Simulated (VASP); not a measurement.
Method: rev-vdW-DF2, VASP's PBE PAW potentials (set 64) (plane waves; VASP).

The input files of a VASP run:

POSCAR:
```
CdSe
1.0
  2.1794704326  -3.7749532767   0.0000000000
  2.1794704326   3.7749532767   0.0000000000
  0.0000000000   0.0000000000   7.1047940207
Cd Se
2 2
Cartesian
  2.1794704326  -1.2583202755   3.5527609207
  2.1794704326   1.2583202755   0.0003639104
  2.1794704326  -1.2583202755   6.2234356517
  2.1794704326   1.2583202755   2.6710386414
```

File KPOINTS:
```
Regular mesh
0
gamma
 5 5 3
```

INCAR:
```
SYSTEM = CdSe
PREC = Accurate
ENCUT = 520
EDIFF = 1E-6
NELM = 100
ALGO = Normal
LREAL = .FALSE.
LASPH = .TRUE.
ISMEAR = 0
SIGMA = 0.05
GGA = MK
PARAM1 = 0.1234568
PARAM2 = 0.7114
ZAB_VDW = -1.8867
LUSE_VDW = .TRUE.
AGGAC = 0.0
LMAXMIX = 4
LWAVE = .FALSE.
LCHARG = .FALSE.
IBRION = 2
ISIF = 3
NSW = 60
EDIFFG = -0.02
```

POTCAR, in this order: Cd Se (PBE.64 set). Program: vasp_std.

The run wrote:

### OUTCAR
```
 ion  position               nearest neighbor table
   1  0.667  0.333  0.500-   4 2.67   4 2.67   4 2.67   3 2.67
   2  0.333  0.667  0.000-   3 2.67   3 2.67   3 2.67   4 2.67
   3  0.667  0.333  0.876-   2 2.67   2 2.67   2 2.67   1 2.67
   4  0.333  0.667  0.376-   1 2.67   1 2.67   1 2.67   2 2.67
  LATTYP: Found a hexagonal cell.
 ALAT       =     4.3589406520
 C/A-ratio  =     1.6299359381
 Subroutine PRICEL returns:
 Original cell was already a primitive cell.
 Subroutine GETGRP returns: Found 12 space group operations
The static configuration has the point symmetry C_3v.
 The point group associated with its full space group is C_6v.
The dynamic configuration has the point symmetry C_3v.
 Subroutine INISYM returns: Found 12 space group operations
 Subroutine IBZKPT returns following result:
 Found     10 irreducible k-points:

 Following reciprocal coordinates:
            Coordinates               Weight
  0.000000  0.000000  0.000000      1.000000
  0.200000 -0.000000  0.000000      6.000000
  0.400000  0.000000  0.000000      6.000000
  0.200000  0.200000  0.000000      6.000000
  0.400000  0.200000  0.000000      6.000000
  0.000000  0.000000  0.333333      2.000000
  0.200000 -0.000000  0.333333     12.000000
  0.400000  0.000000  0.333333     12.000000
  0.200000  0.200000  0.333333     12.000000
  0.400000  0.200000  0.333333     12.000000
   k-points           NKPTS =     10   k-points in BZ     NKDIM =     10   number of bands    NBANDS=     22
   number of dos      NEDOS =    301   number of ions     NIONS =      4
   total plane-waves  NPLWV =  55296
   dimension x,y,z NGX =    32 NGY =   32 NGZ =   54
   dimension x,y,z NGXF=    64 NGYF=   64 NGZF=  108
   ions per type =               2   2
   PREC   = accura    normal or accurate (medium, high low for compatibility)
   ISTART =      0    job   : 0-new  1-cont  2-samecut
   ICHARG =      2    charge: 1-file 2-atom 10-const
   ISPIN  =      1    spin polarized calculation?
   LNONCOLLINEAR =      F non collinear calculations
   LSORBIT =      F    spin-orbit coupling
   INIWAV =      1    electr: 0-lowe 1-rand  2-diag
   ENCUT  =  520.0 eV  38.22 Ry    6.18 a.u.   8.10  8.10 13.21*2*pi/ulx,y,z
   NELM   =    100;   NELMIN=  2; NELMDL= -5     # of ELM steps
   EDIFF  = 0.1E-05   stopping-criterion for ELM
   LREAL  =      F    real-space projection
   NLSPLINE    = F    spline interpolate recip. space projectors
   LMAXMIX     =    4 max onsite mixed and CHGCAR
   VOSKOWN=      0    Vosko Wilk Nusair interpolation
   EDIFFG = -.2E-01   stopping-criterion for IOM
   NSW    =     60    number of steps for IOM
   NBLOCK =      1;   KBLOCK =     60    inner block; outer block
   IBRION =      2    ionic relax: 0-MD 1-quasi-New 2-CG
   NFREE  =      1    steps in history (QN), initial steepest desc. (CG)
   ISIF   =      3    stress and relaxation
   ISYM   =      2    0-nonsym 1-usesym 2-fastsym
   TEIN   =    0.0    initial temperature
   TEBEG  =    0.0;   TEEND  =   0.0 temperature during run
   SMASS  =  -3.00    Nose mass-parameter (am)
   PSTRESS=    0.0 pullay stress
   NELECT =      36.0000    total number of electrons
   EFERMI =   0.00;   METHOD = LEGACY
   ISMEAR =     0;   SIGMA  =   0.05  broadening in eV -4-tet -1-fermi 0-gaus
   IALGO  =     38    algorithm
   LDIAG  =      T    sub-space diagonalisation (order eigenvalues)
   IMIX   =      4    mixing-type and parameters
     AMIX     =   0.40;   BMIX     =  1.00
     AMIX_MAG =   1.60;   BMIX_MAG =  1.00
     AMIN     =   0.10
   GGA     = MK    functional components
   VOSKOWN =     0    Vosko Wilk Nusair interpolation
   LHFCALC =     F    Hartree Fock is set to
   LHFONE  =     F    Hartree Fock one center treatment
   AEXX    =    0.0000 exact exchange contribution
...
```

File OSZICAR:
```
       N       E                     dE             d eps       ncg     rms          rms(c)
DAV:   1     0.252651662968E+03    0.25265E+03   -0.17309E+04   440   0.147E+03
DAV:   2     0.107173950690E+02   -0.24193E+03   -0.23676E+03   482   0.346E+02
DAV:   3    -0.293341141485E+01   -0.13651E+02   -0.13604E+02   518   0.817E+01
DAV:   4    -0.306104692300E+01   -0.12764E+00   -0.12759E+00   494   0.773E+00
DAV:   5    -0.306214835292E+01   -0.11014E-02   -0.11014E-02   530   0.664E-01    0.814E+00
DAV:   6    -0.230742228997E+01    0.75473E+00   -0.17757E+00   536   0.130E+01    0.643E+00
DAV:   7    -0.227759133318E+01    0.29831E-01   -0.56160E-01   494   0.412E+00    0.270E+00
DAV:   8    -0.227503695404E+01    0.25544E-02   -0.59410E-02   476   0.270E+00    0.331E-01
DAV:   9    -0.227434505075E+01    0.69190E-03   -0.95551E-03   500   0.122E+00    0.104E-01
DAV:  10    -0.227435416044E+01   -0.91097E-05   -0.82141E-04   500   0.342E-01    0.675E-02
DAV:  11    -0.227440634473E+01   -0.52184E-04   -0.18396E-04   452   0.102E-01    0.229E-02
DAV:  12    -0.227437972556E+01    0.26619E-04   -0.11772E-04   516   0.102E-01    0.578E-03
DAV:  13    -0.227438057978E+01   -0.85421E-06   -0.11921E-05   500   0.210E-02    0.547E-03
DAV:  14    -0.227438032666E+01    0.25311E-06   -0.76555E-07   298   0.667E-03
   1 F= -.22743803E+01 E0= -.22743803E+01  d E =-.227438E+01
```

File OUTCAR:
```
------------------------ aborting loop because EDIFF is reached ----------------------------------------
  FORCE on cell =-STRESS in cart. coord.  units (eV):
  Direction    XX          YY          ZZ          XY          YZ          ZX
  --------------------------------------------------------------------------------------
  Total       -0.0216485     -0.0216484      0.0396708      0.0000000      0.0000000     -0.0000000
  in kB       -0.2966835     -0.2966834      0.5436723      0.0000000      0.0000000     -0.0000000
  external PRESSURE =      -0.0165649 kB  Pullay stress =       0.0000000 kB
  volume of cell :      116.91
      direct lattice vectors                 reciprocal lattice vectors
     2.179470433 -3.774953277  0.000000000     0.229413527 -0.132451970  0.000000000
     2.179470433  3.774953277  0.000000000     0.229413527  0.132451970  0.000000000
     0.000000000  0.000000000  7.104794021     0.000000000  0.000000000  0.140750034
  FREE ENERGIE OF THE ION-ELECTRON SYSTEM (eV)
  ---------------------------------------------------
  free  energy   TOTEN  =        -2.2743803267 eV

  energy  without entropy=       -2.2743803266  energy(sigma->0) =       -2.27438033

 reached required accuracy - stopping structural energy minimisation
```
(Selected blocks of OUTCAR.)

The compound is CdSe in the wurtzite structure. It was relaxed first. The start is the result of an earlier pass.
